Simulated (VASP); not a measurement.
Computed with RPBE GGA, VASP's PBE PAW potentials (set 64) (plane waves; VASP).

A VASP calculation is set up with these files.

File KPOINTS:
```
kpoints
0
gamma
  8 8 8
0 0 0
```

### POSCAR
```
As
1
    6.7402114448    -1.7880803033     0.9999614568
    6.7402114448     1.7880803033     0.9999614568
    5.8268255566     0.0000000000     3.9592552161
As
2
Direct
  0.2004551902   0.2004551902   0.2004551899
  0.7995448098   0.7995448098   0.7995448101
```

**INCAR**
```
! general
SYSTEM =As
PREC   =Accurate
ENCUT  =520
LREAL  =.FALSE.   ! projection in real space or not
LASPH  =.TRUE.   ! aspherical one-centre terms

! electronic loop
EDIFF  =1E-7   ! SCF stop (eV)
NELM   =100
ALGO   =Normal   ! blocked Davidson
LMAXMIX=4   ! l cut-off of mixed one-centre charges

! smearing
ISMEAR =0
SIGMA  =0.05

! functional
GGA    =RP

! ions
IBRION =2
NSW    =30   ! most ionic steps
ISIF   =4   ! ions and shape, fixed volume
EDIFFG =-0.01

! output
LWAVE  =.FALSE.
LCHARG =.FALSE.
```

POTCAR, in this order: As (PBE.64 set). Program: vasp_std.

What will the output report for the number of irreducible k-points (NKPTS), largest plane-wave count, number of space-group operations, FFT grid (NGX, NGY, NGZ)?

- number of irreducible k-points (NKPTS) = 65
- largest plane-wave count = 2048
- number of space-group operations = 12
- FFT grid (NGX, NGY, NGZ) = 54 × 54 × 54

The compound is As in the a7 structure. This cell is one point of a volume scan, at 0.94 of the reference volume. That reference is itself far larger than real grey arsenic: the layers stand much too far apart, and RPBE has no dispersion term to hold them together. Symmetry was kept, so distortions that lower it aren't found.
